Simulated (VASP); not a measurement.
# Gap, carriers and strain in SnTe2, part 3 of 3

Aim: the gap of SnTe2, the masses at its band edges and their response to strain. The cell is generated by rule, not measured, and may not be a known phase.

VASP 6.6.1, plane waves and PAW; the level of theory is named at each step.

Still holding for the runs below: The k-mesh is coarse for a metal.

So far. Step 3 (Bands on a dense mesh): At -1.9 GPa the cell is away from the equilibrium volume of this level: left free, it would shrink. Step 5 (Orbitals for bands with HSE06): The run ends at a pressure of -1.59 GPa.

The structure was built from a prototype and need not be the compound's stable phase.

### Step 6. Bands with HSE06

This step: HSE06; plane waves and PAW (Sn_d, Te); invented cell (VASP 6.6.1).

A quarter of screened exact exchange corrects much of the semilocal gap error; its cost forces a coarser mesh.

INCAR

```
SYSTEM = SnTe2
PREC = Accurate
ENCUT = 400
EDIFF = 1E-06
NELM = 100
ISMEAR = 0
SIGMA = 0.02
LREAL = .FALSE.
ALGO = Normal
LHFCALC = .TRUE.
AEXX = 0.25
GGA = PE
HFSCREEN = 0.2
LASPH = .TRUE.
NBANDS = 19
PRECFOCK = Fast
LORBIT = 11
LWAVE = .FALSE.
LCHARG = .FALSE.
KPAR = 4
ISIF = 2
```

POSCAR

```
SnTe2
1.0
    0.0000000000      3.7948100000      3.7948100000
    3.7948100000      0.0000000000      3.7948100000
    3.7948100000      3.7948100000      0.0000000000
Sn Te
1 2
Direct
    0.0000000000      0.0000000000      0.0000000000
    0.2500000000      0.2500000000      0.2500000000
    0.7500000000      0.7500000000      0.7500000000
```

KPOINTS

```
Automatic mesh
0
Gamma
4 4 4
0 0 0
```

KPOINTS_OPT

```
Line mode
8
Line-mode
Reciprocal
  0.00000000   0.00000000   0.00000000 GAMMA
  0.50000000   0.00000000   0.50000000 X

  0.50000000   0.00000000   0.50000000 X
  0.50000000   0.25000000   0.75000000 W

  0.50000000   0.25000000   0.75000000 W
  0.37500000   0.37500000   0.75000000 K

  0.37500000   0.37500000   0.75000000 K
  0.00000000   0.00000000   0.00000000 GAMMA

  0.00000000   0.00000000   0.00000000 GAMMA
  0.50000000   0.50000000   0.50000000 L

  0.50000000   0.50000000   0.50000000 L
  0.62500000   0.25000000   0.62500000 U

  0.62500000   0.25000000   0.62500000 U
  0.50000000   0.25000000   0.75000000 W

  0.50000000   0.25000000   0.75000000 W
  0.50000000   0.50000000   0.50000000 L

  0.50000000   0.50000000   0.50000000 L
  0.37500000   0.37500000   0.75000000 K

  0.62500000   0.25000000   0.62500000 U
  0.50000000   0.00000000   0.50000000 X
```

PAW data sets: Sn_d and Te (PBE family, release 64).

The WAVECAR or CHGCAR of an earlier step is read.

Started as:

```bash
$ mpirun -np 4 vasp_std
```

The log of the run:

```text
[banner, memory and clock lines left out]
running    4 mpi-ranks, on    1 nodes
 distrk:  each k-point on    1 cores,    4 groups
 distr:  one band on    1 cores,    1 groups

 POSCAR found type information on POSCAR SnTe
 POSCAR found :  2 types and       3 ions
 LDA part: xc-table for (Slater+PW92), standard interpolation
 found WAVECAR, reading the header
 POSCAR, INCAR and KPOINTS ok, starting setup
 FFT: planning ... GRIDC
 FFT: planning ... GRID_SOFT
 FFT: planning ... GRID
 reading WAVECAR
 the WAVECAR file was read successfully
 initial charge from wavefunction
 entering main loop
       N       E                     dE             d eps       ncg     rms          rms(c)
DAV:   1    -0.116111168460E+02   -0.11611E+02   -0.18724E+00   307   0.939E+00    0.128E+01
DAV:   2    -0.116207627403E+02   -0.96459E-02   -0.46727E-02   362   0.159E+00    0.818E+00
DAV:   3    -0.116195939089E+02    0.11688E-02   -0.30812E-03   410   0.345E-01    0.528E+00
DAV:   4    -0.116191835410E+02    0.41037E-03   -0.51425E-04   330   0.136E-01    0.320E+00
DAV:   5    -0.116190812347E+02    0.10231E-03   -0.16795E-04   381   0.809E-02    0.194E+00
DAV:   6    -0.116190558342E+02    0.25400E-04   -0.35098E-05   319   0.405E-02    0.117E+00
DAV:   7    -0.116190502764E+02    0.55578E-05   -0.99675E-06   328   0.222E-02    0.704E-01
DAV:   8    -0.116190511383E+02   -0.86184E-06   -0.30190E-06   313   0.116E-02
   1 F= -.11619051E+02 E0= -.11617530E+02  d E =-.304253E-02
 Start KPOINTS_OPT (optional k-point list driver)
k-point batch [1-8\80]
       N       E                     dE             ncg
DAV:   1     0.192245263686E+01   -0.22903E+04      304
DAV:   2    -0.141745097802E+04   -0.14194E+04      313
DAV:   3    -0.158915808688E+04   -0.17171E+03      355
DAV:   4    -0.160002943407E+04   -0.10871E+02      343
DAV:   5    -0.160041929583E+04   -0.38986E+00      399
DAV:   6    -0.160043028552E+04   -0.10990E-01      390
DAV:   7    -0.160043051934E+04   -0.23383E-03      395
DAV:   8    -0.160043052506E+04   -0.57210E-05      310
DAV:   9    -0.160043052538E+04   -0.31669E-06      211
[...]
k-point batch [73-80\80]
       N       E                     dE             ncg
DAV:   1    -0.480984342708E+02   -0.51646E+04      307
DAV:   2    -0.145005660298E+04   -0.14020E+04      320
DAV:   3    -0.160621618073E+04   -0.15616E+03      369
DAV:   4    -0.161574556388E+04   -0.95294E+01      407
DAV:   5    -0.161599880541E+04   -0.25324E+00      393
DAV:   6    -0.161600444173E+04   -0.56363E-02      436
DAV:   7    -0.161600455087E+04   -0.10914E-03      385
DAV:   8    -0.161600455324E+04   -0.23629E-05      312
DAV:   9    -0.161600455341E+04   -0.17799E-06      224
```

Run time: 30 min. Hardware: 4 MPI ranks of Intel Xeon Platinum 8259CL at 2.50GHz (Skylake/Cascade Lake), shared host; peak memory 1.4 GiB; 1.6 h of CPU time.

Parts of OUTCAR (step 6):

```text
   k-points           NKPTS =      8   k-points in BZ     NKDIM =     64   number of bands    NBANDS=     19

   NELECT =      26.0000    total number of electrons

  exchange ACFDT corr.  =         0.00000000  see jH, gK, PRB 81, 115126

 E-fermi :   4.4727

 k-point     1 :       0.0000    0.0000    0.0000
  band No.  band energies     occupation
    ...
     10       1.6929      2.00000
     11       1.6929      2.00000
     12       3.0777      2.00000
     13       3.0777      2.00000
     14       3.0777      2.00000
     15       6.5366      0.00000
     16       6.5366      0.00000
     17       6.5366      0.00000
     18       9.8811      0.00000
     19       9.8811      0.00000

  Total       -2.0812041     -2.0812041     -2.0812041      0.0000000      0.0000000      0.0000000
  in kB      -30.5088016    -30.5088016    -30.5088016      0.0000000      0.0000000      0.0000000
  external PRESSURE =     -30.5088016 kB  Pullay stress =       0.0000000 kB

 POSITION                                       TOTAL-FORCE (eV/Angst)
 -----------------------------------------------------------------------------------
      0.00000      0.00000      0.00000         0.000000      0.000000      0.000000
      1.89741      1.89741      1.89741         0.000000      0.000000      0.000000
      5.69222      5.69222      5.69222        -0.000000     -0.000000     -0.000000
 -----------------------------------------------------------------------------------
    total drift:                               -0.000000     -0.000002     -0.000001

  FREE ENERGIE OF THE ION-ELECTRON SYSTEM (eV)
  ---------------------------------------------------
  free  energy   TOTEN  =       -11.6190511383 eV

  energy  without entropy=      -11.6160086089  energy(sigma->0) =      -11.61752987

[... 7 parts as in an earlier step ...]

[... 9 further parts left out ...]
```

The k-mesh is coarse for exact exchange; levels may shift by about 0.1 eV on a finer one. The PAW data sets were made with PBE, which is usual practice but a small mismatch for other functionals.

Numbers from this step:

```yaml
scf_cycles: 8
free_energy_toten: -11.62 eV
energy_at_zero_smearing: -11.62 eV
fermi_energy: 4.473 eV
pressure: -3.051 GPa
```

Electronic bands along the path, in eV, zero at the Fermi level; # counts the bands kept:

| point | #3 | #4 | #5 | #6 | #7 | #8 | #9 | #10 |
| --- | --- | --- | --- | --- | --- | --- | --- | --- |
| Γ | -2.78 | -2.78 | -1.40 | -1.40 | -1.40 | 2.06 | 2.06 | 2.06 |
| 0.43 of the way | -3.66 | -1.54 | -1.27 | -0.55 | -0.55 | 1.54 | 3.13 | 3.13 |
| X | -4.44 | -1.72 | 0.45 | 0.45 | 1.15 | 2.36 | 4.58 | 4.58 |
| 0.43 of the way | -4.07 | -1.43 | -0.59 | 0.51 | 1.07 | 3.09 | 3.84 | 4.48 |
| W | -2.62 | -2.62 | -0.94 | 0.70 | 0.86 | 2.99 | 4.03 | 4.03 |
| 0.43 of the way | -3.33 | -1.87 | -0.95 | 0.41 | 0.89 | 3.17 | 3.92 | 4.14 |
| K | -4.11 | -1.05 | -0.98 | -0.29 | 0.91 | 3.58 | 3.95 | 3.98 |
| 0.57 of the way | -2.94 | -2.36 | -2.25 | -0.41 | -0.25 | 2.30 | 2.52 | 3.32 |
| Γ | -2.78 | -2.78 | -1.40 | -1.40 | -1.40 | 2.06 | 2.06 | 2.06 |
| 0.57 of the way | -2.96 | -2.79 | -1.68 | -1.68 | 0.29 | 2.77 | 2.77 | 3.15 |
| L | -3.03 | -2.56 | -1.93 | -1.93 | 0.59 | 3.66 | 3.66 | 4.82 |
| 0.43 of the way | -3.49 | -2.39 | -1.32 | -0.66 | 0.14 | 3.64 | 3.79 | 4.46 |
| U | -4.11 | -1.05 | -0.98 | -0.29 | 0.91 | 3.58 | 3.95 | 3.98 |
| 0.57 of the way | -3.33 | -1.87 | -0.95 | 0.41 | 0.89 | 3.17 | 3.92 | 4.14 |
| W | -2.62 | -2.62 | -0.94 | 0.70 | 0.86 | 2.99 | 4.03 | 4.03 |
| 0.57 of the way | -2.96 | -2.74 | -0.98 | -0.48 | 0.03 | 3.49 | 3.94 | 4.37 |
| L | -3.03 | -2.56 | -1.93 | -1.93 | 0.59 | 3.66 | 3.66 | 4.82 |
| 0.57 of the way | -3.69 | -2.07 | -1.02 | -0.27 | 0.02 | 3.66 | 3.71 | 4.38 |
| K | -4.11 | -1.05 | -0.98 | -0.29 | 0.91 | 3.58 | 3.95 | 3.98 |
| jump to U | -4.11 | -1.05 | -0.98 | -0.29 | 0.91 | 3.58 | 3.95 | 3.98 |
| 0.43 of the way | -4.33 | -1.44 | -0.25 | 0.17 | 1.07 | 3.13 | 4.04 | 4.35 |
| X | -4.44 | -1.72 | 0.45 | 0.45 | 1.15 | 2.36 | 4.58 | 4.58 |

Of the projections kept (Sn, Te), the largest for each band there; the rest of the weight can lie on other orbitals:

| point | #3 | #4 | #5 | #6 | #7 | #8 | #9 | #10 |
| --- | --- | --- | --- | --- | --- | --- | --- | --- |
| Γ | Te 0.96 | Te 0.96 | Te 0.63 | Te 0.63 | Te 0.63 | Te 0.59 | Te 0.59 | Te 0.59 |
| X | Te 0.76 | Te 0.56 | Te 0.97 | Te 0.97 | Te 1.00 | Sn 0.75 | Sn 0.70 | Sn 0.70 |
| W | Te 0.80 | Te 0.80 | Te 0.60 | Te 0.97 | Te 1.00 | Sn 0.80 | Sn 0.63 | Sn 0.63 |
| K | Te 0.76 | Te 0.79 | Te 0.61 | Te 0.97 | Te 0.99 | Sn 0.74 | Sn 0.70 | Sn 0.55 |
| Γ | Te 0.96 | Te 0.96 | Te 0.63 | Te 0.63 | Te 0.63 | Te 0.59 | Te 0.59 | Te 0.59 |
| L | Te 0.72 | Te 0.85 | Te 0.96 | Te 0.96 | Te 0.72 | Sn 0.59 | Sn 0.59 | Sn 0.73 |

The electronic bands as a text plot (rows in eV, shown from -8.0 to 2.1 only):

```
    1.9 |**  ***                ***
    1.4 |  **
    1.0 |       **********                     ****           ***
    0.6 |        *******  *            ****  **  ****  ***  **  *
    0.2 |      ** *     *  ***       **    **   *   ***   **   **
   -0.2 |    **          * ****                *           *  *
   -0.7 |   ***    *      *    *    *       ***    ***    * ***
   -1.1 | ***       ******      ** *       *   ****  **    *  *
   -1.5 |** ***** **    *  *    *******   *** * *     ** **  * **
   -1.9 |        *     *  * ** *       ****  *         *** **
   -2.3 |  *         **    *  **            *    *        *
   -2.8 |**           *     ****************      ********
   -3.2 |  *         * *   *  **       *****     *    ****
   -3.6 |   *       *   * ****              *   *     *   **
   -4.0 |    **    *     **                  ***     *      ***
   -4.4 |      ******   *                       *   *         ***
   -4.9 |*           ***          *              ***
   -5.3 | *                     ** *
   -5.7 |  *                   *    *
   -6.1 |   *                        *
   -6.5 |                     *       **
   -7.0 |    **             **          ****           ***
   -7.4 |      *           *                *        **   **
   -7.8 |       *         *                  **     *       **
         Γ       X    W  K        Γ      L     U  W     L   K|U X
```

### Step 7. Results

```json
{
  "gap, PBE": "none",
  "gap with spin-orbit coupling": "none",
  "gap, HSE06 without spin-orbit coupling": "none"
}
```

In words: At this level the bands overlap or touch. Masses were not obtained, since there is no gap at this level. The strain response was not obtained, since there is no gap at this level.

[Lines on the potential files, build, host, timing and source positions are cut from VASP's logs without a mark.]

[Logs are printed without paths, hosts, clocks, repeated set-up lines and the standing remarks that a program may print on its own settings, such as how far it seeks lower states.]

[Hosts, paths, dates, database ids (printed as entryN), source tags and the programs' standing remarks are cut or masked in the printed files.]

[In band tables of VASP the shares of atoms and orbitals are scaled to a sum of 1 inside the atoms' spheres.]
